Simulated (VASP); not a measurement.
OSZICAR of a VASP run on Al:

**OSZICAR**
```
       N       E                     dE             d eps       ncg     rms          rms(c)
DAV:   1     0.279129408279E+02    0.27913E+02   -0.79201E+03  4104   0.926E+02
DAV:   2    -0.311536992882E+02   -0.59067E+02   -0.57102E+02  5396   0.125E+02
DAV:   3    -0.337538395849E+02   -0.26001E+01   -0.24375E+01  5486   0.227E+01
DAV:   4    -0.338372840495E+02   -0.83444E-01   -0.80355E-01  5310   0.316E+00
DAV:   5    -0.338434371304E+02   -0.61531E-02   -0.52601E-02  5284   0.443E-01    0.389E+00
DAV:   6    -0.337286765368E+02    0.11476E+00   -0.34605E-02  5020   0.815E-01    0.227E+00
DAV:   7    -0.336470369141E+02    0.81640E-01   -0.57751E-02  5616   0.126E+00    0.306E-01
DAV:   8    -0.336467965246E+02    0.24039E-03   -0.66087E-02  4974   0.106E+00    0.286E-01
DAV:   9    -0.336435495762E+02    0.32469E-02   -0.19749E-02  5130   0.607E-01    0.640E-02
DAV:  10    -0.336436115086E+02   -0.61932E-04   -0.11920E-03  4826   0.205E-01    0.758E-02
DAV:  11    -0.336436168390E+02   -0.53304E-05   -0.62578E-05  4406   0.394E-02
   1 F= -.33643617E+02 E0= -.33643291E+02  d E =-.977887E-03
```

Question: Which electronic solver shows in the log?

Answer: It is blocked Davidson (ALGO = Normal, or the opening steps of other solvers). The INCAR had ALGO = Normal.

Question: Can the final energy be trusted as converged?

Answer: Self-consistency was reached. It stopped with EDIFF = 1E-5, NELM = 100 (PBE GGA, plane waves, VASP's PBE PAW potentials (set 64)).

The cell is a nine-atom supercell of fcc Al with a fault: (111) planes slid along <112>, with the atoms not relaxed. Its energy is not that of perfect fcc Al. VASP warned that the highest band is occupied, so more bands are needed.
